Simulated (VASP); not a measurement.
Input:

```
Ru
1.0
    1.33826    -2.31793     0.00000
    1.33826     2.31793     0.00000
    0.00000     0.00000     4.22084
Ru
2
Direct
  0.33333   0.66667   0.25000
  0.66667   0.33333   0.75000
```

Level of theory: LDA (Ceperley-Alder, Perdew-Zunger), VASP's LDA PAW potentials (set 64) (plane waves; VASP). Run with 480 eV cut-off, 18×18×10 Γ-centred mesh, first-order Methfessel-Paxton smearing of 0.10 eV, potentials Ru_pv.

Each row applies one change to this cell, which was relaxed at other settings and keeps the small stress of the first row; at a fixed cut-off the stress holds a Pulay part, so it need not integrate to ΔE exactly. Stress is in GPa, positive when the cell is compressed.

| change | ΔE (meV/atom) | σxx | σyy | σzz | largest shear component, with its sign (GPa) | largest force (eV/Å) |
|---|---|---|---|---|---|---|
| none | 0.0 | 0.35 | 0.35 | 1.61 | 0.00 | 0.000 |
| atom 2 (Ru) moved by 0.020 Å along z | 1.5 | 0.40 | 0.40 | 1.75 | 0.00 | 0.298 |
| atom 2 (Ru) moved by -0.020 Å along z | 1.5 | 0.40 | 0.40 | 1.75 | 0.00 | 0.298 |
| atom 2 (Ru) moved by 0.040 Å along z | 6.0 | 0.59 | 0.59 | 2.23 | 0.00 | 0.597 |
| atom 2 (Ru) moved by -0.040 Å along z | 6.0 | 0.59 | 0.59 | 2.23 | 0.00 | 0.597 |
| atom 2 (Ru) moved by 0.070 Å along z | 18.3 | 1.04 | 1.04 | 3.49 | 0.00 | 1.049 |
| atom 2 (Ru) moved by -0.070 Å along z | 18.3 | 1.04 | 1.04 | 3.49 | 0.00 | 1.049 |
| atom 2 (Ru) moved by 0.100 Å along z | 37.5 | 1.71 | 1.71 | 5.47 | 0.00 | 1.507 |
| atom 2 (Ru) moved by -0.100 Å along z | 37.5 | 1.71 | 1.71 | 5.47 | 0.00 | 1.507 |
| atom 2 (Ru) moved by 0.140 Å along z | 73.9 | 2.94 | 2.94 | 9.36 | 0.00 | 2.137 |
| atom 2 (Ru) moved by -0.140 Å along z | 73.9 | 2.94 | 2.94 | 9.36 | 0.00 | 2.137 |
| atom 2 (Ru) moved by 0.180 Å along z | 123.3 | 4.63 | 4.63 | 14.51 | 0.00 | 2.786 |
| atom 2 (Ru) moved by -0.180 Å along z | 123.3 | 4.63 | 4.63 | 14.51 | 0.00 | 2.786 |

Failed runs are left out, and for metals the shear rows, which the mesh's noise covers.

The compound is Ru in the hcp structure.
